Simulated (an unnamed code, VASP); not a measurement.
# Hf2P2CO2 (blue phosphorene under Hf2CO2 MXene, AC): VASP beside the unnamed code, part 2 of 2

One calculation is typed for both programs; each brings its own data sets. How far apart do they land? Of the first pair: The structure shown is the start of the unnamed-code relaxation below; VASP solves that cell, so the two are compared at the walk's first step.

VASP 6.6.1 and the unnamed code.

So far: Set-up; the unnamed code: relaxation, PBE with D3(BJ).

## 3. VASP: single point, PBE with D3(BJ), start cell, pair 1

Level of this step: PBE with D3(BJ); plane waves and PAW (P, O, Hf_pv, C) (VASP).

The same cell, functional, mesh and smearing now go to VASP, with its own data sets.

Lines of VASP's logs that name or quote its potential files are left out.

INCAR reads:

```
SYSTEM = Hf2P2CO2
PREC = Accurate
ENCUT = 520
EDIFF = 1E-06
NELM = 120
ISMEAR = -1
SIGMA = 0.05
LREAL = .FALSE.
ALGO = Normal
GGA = PE
IVDW = 12
NBANDS = 30
LASPH = .TRUE.
LORBIT = 11
LWAVE = .FALSE.
LCHARG = .FALSE.
ISIF = 2
LDIPOL = .TRUE.
IDIPOL = 3
DIPOL = 0.5 0.5 0.508
LVHAR = .TRUE.
GGA_COMPAT = .FALSE.
EFERMI = MIDGAP
NELMDL = -8
KPAR = 2
```

POSCAR reads:

```
Hf2P2CO2
1.0
    3.2845000000      0.0000000000      0.0000000000
   -1.6422500000      2.8444600000      0.0000000000
    0.0000000000      0.0000000000     49.4429470000
P O Hf C
2 2 2 1
Direct
    0.6666666081      0.3333332161      0.4065291658
    0.3333333919      0.6666667839      0.4316085771
    0.0000000000      0.0000000000      0.4932958385
    0.3333333919      0.6666667839      0.5934708342
    0.3333333919      0.6666667839      0.5171358819
    0.0000000000      0.0000000000      0.5696307908
    0.6666666081      0.3333332161      0.5433833262
```

KPOINTS reads:

```
Automatic mesh
0
Gamma
12 12 1
0 0 0
```

The projector-augmented-wave data sets are P, O, Hf_pv and C (PBE family, release 64).

On the command line:

```bash
$ mpirun -np 2 vasp_std
```

Numbers of over 12 decimals in the logs are rounded to 6 here.

The program printed:

```text
[banner, memory and clock lines left out]
running    2 mpi-ranks, on    1 nodes
 distrk:  each k-point on    1 cores,    2 groups
 distr:  one band on    1 cores,    1 groups

 POSCAR found type information on POSCAR P O HfC
 POSCAR found :  4 types and       7 ions
 LDA part: xc-table for (Slater+PW92), standard interpolation
 POSCAR, INCAR and KPOINTS ok, starting setup
 FFT: planning ... GRIDC
 FFT: planning ... GRID_SOFT
 FFT: planning ... GRID
 WAVECAR not read
 entering main loop
       N       E                     dE             d eps       ncg     rms          rms(c)
DAV:   1     0.330928631130E+03    0.33093E+03   -0.20217E+04  1428   0.116E+03
DAV:   2    -0.158013238515E+02   -0.34673E+03   -0.33480E+03  1634   0.253E+02
DAV:   3    -0.674136365954E+02   -0.51612E+02   -0.50929E+02  1332   0.956E+01
DAV:   4    -0.695510835440E+02   -0.21374E+01   -0.21261E+01  1468   0.210E+01
DAV:   5    -0.696183229148E+02   -0.67239E-01   -0.67156E-01  1492   0.335E+00
DAV:   6    -0.696202079313E+02   -0.18850E-02   -0.18842E-02  1536   0.623E-01
DAV:   7    -0.696203026415E+02   -0.94710E-04   -0.94703E-04  1572   0.117E-01
DAV:   8    -0.696203047937E+02   -0.21521E-05   -0.21514E-05  1512   0.187E-02    0.730E+01
DAV:   9    -0.642533159880E+02    0.53670E+01   -0.83951E+01  1438   0.371E+01    0.515E+01
DAV:  10    -0.411830599076E+03   -0.34758E+03   -0.38318E+03  1644   0.119E+02    0.122E+02
DAV:  11    -0.246135082333E+03    0.16570E+03   -0.30161E+02  1490   0.758E+01    0.651E+01
DAV:  12    -0.376728111813E+02    0.20846E+03   -0.21137E+03  1898   0.769E+01    0.717E+01
DAV:  13    -0.820063300037E+02   -0.44334E+02   -0.41982E+02  1760   0.726E+01    0.329E+01
DAV:  14    -0.701153358751E+02    0.11891E+02   -0.13008E+02  1696   0.275E+01    0.230E+01
[...]
DAV:  93    -0.604162155282E+02   -0.62764E-03   -0.70442E-05  1440   0.525E-02    0.185E-01
DAV:  94    -0.604156767246E+02    0.53880E-03   -0.94441E-05  1336   0.525E-02    0.220E-01
DAV:  95    -0.604157499477E+02   -0.73223E-04   -0.12291E-05  1204   0.160E-02    0.220E-01
DAV:  96    -0.604157544814E+02   -0.45337E-05   -0.11892E-06  1104   0.454E-03    0.220E-01
DAV:  97    -0.604157558598E+02   -0.13784E-05   -0.74703E-08   876   0.139E-03    0.219E-01
DAV:  98    -0.604157367444E+02    0.19115E-04   -0.90266E-08   828   0.192E-03    0.221E-01
DAV:  99    -0.604156619532E+02    0.74791E-04   -0.14878E-06  1086   0.739E-03    0.226E-01
DAV: 100    -0.604156612874E+02    0.66571E-06   -0.18718E-07   762   0.192E-03
   1 F= -.61950540E+02 E0= -.61943959E+02  d E =-.131622E-01
```

From OUTCAR (step 3):

```text
ion  position               nearest neighbor table
   1  0.667  0.333  0.407-   2 2.27   2 2.27   2 2.27
   2  0.333  0.667  0.432-   1 2.27   1 2.27   1 2.27
   3  0.000  0.000  0.493-   5 2.23   5 2.23   5 2.23
   4  0.333  0.667  0.593-   6 2.23   6 2.23   6 2.23
   5  0.333  0.667  0.517-   3 2.23   3 2.23   3 2.23   7 2.30   7 2.30   7 2.30   6 3.21   6 3.21
                             6 3.21
   6  0.000  0.000  0.570-   4 2.23   4 2.23   4 2.23   7 2.30   7 2.30   7 2.30   5 3.21   5 3.21
                             5 3.21
   7  0.667  0.333  0.543-   5 2.30   5 2.30   5 2.30   6 2.30   6 2.30   6 2.30

  LATTYP: Found a hexagonal cell.
 ALAT       =     3.2845000000
 C/A-ratio  =    15.0534166540

 Subroutine GETGRP returns: Found  6 space group operations
 (whereof  6 operations were pure point group operations)

The static configuration has the point symmetry C_3v.

 Found     19 irreducible k-points:

   k-points           NKPTS =     19   k-points in BZ     NKDIM =     19   number of bands    NBANDS=     30

   dimension x,y,z NGX =    24 NGY =   24 NGZ =  378
   dimension x,y,z NGXF=    48 NGYF=   48 NGZF=  756

   ENCUT  =  520.0 eV  38.22 Ry    6.18 a.u.   6.11  6.11 91.93*2*pi/ulx,y,z

   NELECT =      46.0000    total number of electrons

 k-points in reciprocal lattice and weights: Automatic mesh
   0.00000000  0.00000000  0.00000000       0.007
   0.08333333  0.00000000  0.00000000       0.042
   0.16666667  0.00000000  0.00000000       0.042
   0.25000000  0.00000000  0.00000000       0.042
   0.33333333 -0.00000000  0.00000000       0.042
   0.41666667  0.00000000  0.00000000       0.042
   0.50000000  0.00000000  0.00000000       0.021
   0.08333333  0.08333333  0.00000000       0.042
   0.16666667  0.08333333  0.00000000       0.083
[...]
0.33333333  0.25000000  0.00000000       0.083
   0.33333333  0.33333333  0.00000000       0.014

 dipolmoment           0.000000      0.000000      0.046470 electrons x Angstroem

 average (electrostatic) potential at core
       1 -92.1595       2 -92.1592       3 -78.8767       4 -78.7772       5 -46.4406
       6 -46.3905       7 -57.5945

 E-fermi :  -3.9504

 k-point     1 :       0.0000    0.0000    0.0000
  band No.  band energies     occupation
    ...
     19      -4.7910      2.00000
     20      -4.7910      2.00000
     21      -4.2262      1.99199
     22      -4.2109      1.98914
     23      -4.2109      1.98914
     24      -2.3083      0.00000
     25      -2.3083      0.00000
     26      -1.8800      0.00000
     27      -0.2978      0.00000
     28      -0.1829      0.00000
    ...

 k-point     2 :       0.0833    0.0000    0.0000
  band No.  band energies     occupation
    ...
     19      -5.2517      2.00000
     20      -5.0803      2.00000
     21      -4.9892      2.00000
     22      -4.4569      1.99992
     23      -4.1876      1.98275
     24      -2.4226      0.00000
     25      -2.0626      0.00000
     26      -1.7233      0.00000
     27      -0.4924      0.00000
     28      -0.0234      0.00000
    ...

 k-point     3 :       0.1667    0.0000    0.0000
  band No.  band energies     occupation
    ...
     19      -6.2411      2.00000
     20      -5.3638      2.00000
     21      -5.1609      2.00000
     22      -4.9889      2.00000
     23      -4.1116      1.92348
     24      -2.8565      0.00000
     25      -1.5189      0.00000
     26      -1.2918      0.00000
     27      -1.1311      0.00000
     28      -0.0389      0.00000
    ...

 Edisp (eV)   -1.53488

  Total      -5.70283    -5.70283    -4.35754     0.00000     0.00000    -0.00000
  in kB     -19.78005   -19.78005   -15.11398     0.00000     0.00000    -0.00000
  external pressure =      -18.22 kB  Pullay stress =        0.00 kB

  energy-cutoff  :      520.00
  volume of cell :      461.93
      direct lattice vectors                 reciprocal lattice vectors
     3.284500000  0.000000000  0.000000000     0.304460344  0.175780289  0.000000000
    -1.642250000  2.844460000  0.000000000     0.000000000  0.351560577  0.000000000
     0.000000000  0.000000000 49.442947000     0.000000000  0.000000000  0.020225332

 POSITION                                       TOTAL-FORCE (eV/Angst)
 -----------------------------------------------------------------------------------
      1.64225      0.94815     20.10000        -0.000000      0.000000      0.235724
     -0.00000      1.89631     21.34000         0.000000     -0.000000     -0.153844
      0.00000      0.00000     24.39000         0.000000      0.000000      2.994037
     -0.00000      1.89631     29.34295        -0.000000     -0.000000     -3.217237
     -0.00000      1.89631     25.56872         0.000000      0.000000     -4.234427
      0.00000      0.00000     28.16422         0.000000      0.000000      4.483113
      1.64225      0.94815     26.86647         0.000000     -0.000000     -0.107365
 -----------------------------------------------------------------------------------
    total drift:                                0.000000     -0.000381     -0.001124

  FREE ENERGIE OF THE ION-ELECTRON SYSTEM (eV)
  ---------------------------------------------------
  free  energy   TOTEN  =       -61.9505399653 eV

  energy  without entropy=      -61.9373777912  energy(sigma->0) =      -61.94395888

 vacuum level on the upper side and lower side of the slab         2.938         2.039

 total charge
# of ion       s       p       d       tot
------------------------------------------
    1        1.095   1.349   0.000   2.444
    2        1.100   1.340   0.000   2.441
    3        1.571   3.379   0.000   4.950
    4        1.571   3.373   0.000   4.944
    5        0.307   6.595   1.495   8.398
    6        0.307   6.595   1.493   8.395
    7        0.867   1.582   0.000   2.449
--------------------------------------------------
tot          6.817  24.214   2.989  34.019

[... 3 further parts left out ...]
```

The gap is under twice the smearing width, so the edge states are partly filled and the run can't tell a small gap from a semimetal. Harder data sets than Hf_pv exist (the GW ones), and pressures, volumes and forces can shift noticeably with them.

## 4. Side by side

Known differences besides the potentials themselves: the unnamed code cuts the interaction across the vacuum, VASP repeats the sheet with a dipole correction (LDIPOL); the data sets hold 78 valence electrons in the unnamed code (on its default PAW (the set named soft_2) files) and 46 in VASP; the cutoff is 420 eV in the unnamed code and 520 eV in VASP. Total energies have different zeros and are not compared.

Forces (eV/Å; atoms numbered as in POSCAR):

```
atom       unnamed x, y, z          VASP x, y, z
  P1   0.000, 0.000, 0.109   0.000, 0.000, 0.236
  P2  0.000, 0.000, -0.030  0.000, 0.000, -0.154
  O3   0.000, 0.000, 2.857   0.000, 0.000, 2.994
  O4  0.000, 0.000, -3.087  0.000, 0.000, -3.217
 Hf5  0.000, 0.000, -4.216  0.000, 0.000, -4.234
 Hf6   0.000, 0.000, 4.477   0.000, 0.000, 4.483
  C7  0.000, 0.000, -0.110  0.000, 0.000, -0.107
```

The forces differ by 57 meV/Å r.m.s., which is 3.4 % of the r.m.s. force of 1.654 eV/Å (both taken over all components). VASP's last cycles still show a density residual of 2e-02, so its state may not be settled. Where the cell holds vacuum, a pressure given here is an average over it and none of the material.

## 5. The unnamed code: relaxation, PBE with D3(BJ)

This run makes the geometry at which the two programs are then compared.

The structure compared here is the end of the unnamed-code relaxation.

This is the run of step 2 again, met here at its other cell.

## 6. VASP: single point, PBE with D3(BJ), relaxed cell, pair 2

The same cell, functional, mesh and smearing now go to VASP, with its own data sets.

INCAR is that of step 3.

POSCAR reads:

```
Hf2P2CO2
1.0
    3.2628902324      0.0000000000      0.0000000000
   -1.6314451162      2.8257458311      0.0000000000
    0.0000000000      0.0000000000     49.4429467946
P O Hf C
2 2 2 1
Direct
    0.6666666667      0.3333333333      0.4124838135
    0.3333333333      0.6666666667      0.4375315387
    0.0000000000      0.0000000000      0.4943909198
    0.3333333333      0.6666666667      0.5877437550
    0.3333333333      0.6666666667      0.5131502690
    0.0000000000      0.0000000000      0.5687822955
    0.6666666667      0.3333333333      0.5409718375
```

KPOINTS is that of step 3.

On the command line:

```bash
$ mpirun -np 2 vasp_std
```

The program printed:

```text
[... set-up lines as in an earlier step ...]
 entering main loop
       N       E                     dE             d eps       ncg     rms          rms(c)
DAV:   1     0.337591194548E+03    0.33759E+03   -0.20284E+04  1436   0.116E+03
DAV:   2    -0.179729658724E+02   -0.35556E+03   -0.34290E+03  1624   0.257E+02
DAV:   3    -0.686824256250E+02   -0.50709E+02   -0.50210E+02  1340   0.964E+01
DAV:   4    -0.706192798408E+02   -0.19369E+01   -0.19253E+01  1468   0.205E+01
[...]
DAV:  27    -0.613482000702E+02   -0.35526E-05   -0.80056E-08   882   0.808E-04    0.747E-04
DAV:  28    -0.613482024596E+02   -0.23893E-05   -0.85979E-08   904   0.954E-04    0.315E-04
DAV:  29    -0.613482033013E+02   -0.84168E-06   -0.20854E-08   858   0.510E-04
   1 F= -.62972581E+02 E0= -.62972580E+02  d E =-.316523E-05
```

Hardware: 2 MPI ranks of Intel Xeon 6975P-C (Granite Rapids), shared host.

From OUTCAR (step 6):

```text
 Edisp (eV)   -1.62438

  Total      -0.96001    -0.96001    -0.74826     0.00000     0.00000     0.00000
  in kB      -3.37400    -3.37400    -2.62980     0.00000     0.00000     0.00000
  external pressure =       -3.13 kB  Pullay stress =        0.00 kB

 POSITION                                       TOTAL-FORCE (eV/Angst)
 -----------------------------------------------------------------------------------
      1.63145      0.94192     20.39442         0.000000     -0.000000      0.090128
     -0.00000      1.88383     21.63285         0.000000     -0.000000     -0.089125
      0.00000      0.00000     24.44414         0.000000     -0.000000      0.172024
     -0.00000      1.88383     29.05978        -0.000000      0.000000     -0.174138
     -0.00000      1.88383     25.37166         0.000000      0.000000     -0.083130
      0.00000      0.00000     28.12227         0.000000     -0.000000      0.084625
      1.63145      0.94192     26.74724         0.000000     -0.000000     -0.000384
 -----------------------------------------------------------------------------------
    total drift:                                0.000000     -0.000000      0.000245

  FREE ENERGIE OF THE ION-ELECTRON SYSTEM (eV)
  ---------------------------------------------------
  free  energy   TOTEN  =       -62.9725814001 eV

  energy  without entropy=      -62.9725782348  energy(sigma->0) =      -62.97257982

[... 1 part as in an earlier step ...]

[... 2 further parts left out ...]
[key lines of the parts left out:]
E-fermi :  -2.6012
```

## 7. Side by side

What differs besides the data sets and the points named for the pairs above, as far as they apply: the data sets hold 78 valence electrons in the unnamed code (on its default PAW (the set named soft_2) files) and 46 in VASP. Total energies have different zeros and are not compared.

The two programs side by side:

```
              quantity  unnamed  VASP  difference
gap on the k mesh (eV)   0.938  0.973      -0.035
```

Forces (eV/Å; atoms numbered as in POSCAR):

```
atom      unnamed x, y, z          VASP x, y, z
  P1  0.000, 0.000, 0.000   0.000, 0.000, 0.090
  P2  0.000, 0.000, 0.000  0.000, 0.000, -0.089
  O3  0.000, 0.000, 0.000   0.000, 0.000, 0.172
  O4  0.000, 0.000, 0.000  0.000, 0.000, -0.174
 Hf5  0.000, 0.000, 0.000  0.000, 0.000, -0.083
 Hf6  0.000, 0.000, 0.000   0.000, 0.000, 0.085
  C7  0.000, 0.000, 0.000   0.000, 0.000, 0.000
```

The forces differ by 66 meV/Å r.m.s., where the r.m.s. force is 0.000 eV/Å in the unnamed code and 0.065 eV/Å in VASP: the atoms lie near their places of rest in the unnamed code, so a percentage would say little (all taken over all components). A gap on the mesh is an upper bound, since the band edges may lie between its points; neither run holds spin-orbit coupling, which can move the band edges of a compound of Hf. Where the cell holds vacuum, a pressure given here is an average over it and none of the material.

## 8. Results

```json
{
  "r.m.s. force difference (single point, PBE with D3(BJ), start cell, pair 1)": "3.4 % of the r.m.s. force",
  "r.m.s. force difference (single point, PBE with D3(BJ), relaxed cell, pair 2)": "66 meV/Å"
}
```

**Reading.** The r.m.s. force difference is 66 meV/Å (single point, PBE with D3(BJ), relaxed cell, pair 2), beyond the 12 meV/Å picked in this series as the mark of a large difference. The data sets hold unlike numbers of valence electrons (78 in the unnamed code and 46 in VASP), so part of the differences may come from the potentials. What causes the difference of the single point, PBE with D3(BJ), start cell, pair 1 pair stays open here. What causes the difference of the single point, PBE with D3(BJ), relaxed cell, pair 2 pair stays open here. Such differences can come from data sets, numerical settings and the points named under the comparisons, not from the functional's error against experiment.

[Lines on the potential files, build, host, timing and source positions are cut from VASP's logs without a mark.]

[Logs are printed without paths, hosts, clocks, repeated set-up lines and the standing remarks that a program may print on its own settings, such as how far it seeks lower states.]

[Hosts, paths, dates, database ids (printed as entryN), source tags and the programs' standing remarks are cut or masked in the printed files.]

[VASP runs that did not converge can be left out without a line of their own.]
